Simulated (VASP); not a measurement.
Input:

```
Tl
1.0
    1.71798    -2.97563     0.00000
    1.71798     2.97563     0.00000
    0.00000     0.00000     5.56232
Tl
2
Direct
  0.33333   0.66667   0.25000
  0.66667   0.33333   0.75000
```

Calculation: PBEsol GGA, VASP's PBE PAW potentials (set 64) (plane waves; VASP). Settings: 480 eV cut-off, 12×12×6 Γ-centred mesh, first-order Methfessel-Paxton smearing of 0.10 eV, potentials Tl_d.

Energy and stress use the plane-wave basis of the starting cell.

Problem. The ions, cell shape and volume at an external pressure of 2.0 GPa are relaxed. Which structure does the run end with?

Solution. 
```
Tl
1.0
    1.70921    -2.96044     0.00000
    1.70921     2.96044     0.00000
    0.00000     0.00000     5.40111
Tl
2
Direct
  0.33333   0.66667   0.25000
  0.66667   0.33333   0.75000
```
Space group P6_3/mmc (194), at a tolerance of 0.03 Å.

Problem. How do energy and volume change from the first to the last step?

Solution. The energy (σ→0) changes by +5.5 meV/atom and the volume by -3.9 %, in 5 ionic steps.

The compound is Tl in the hcp structure. This run relaxes it under an external pressure of 2 GPa. Symmetry was kept, so distortions that lower it aren't found.
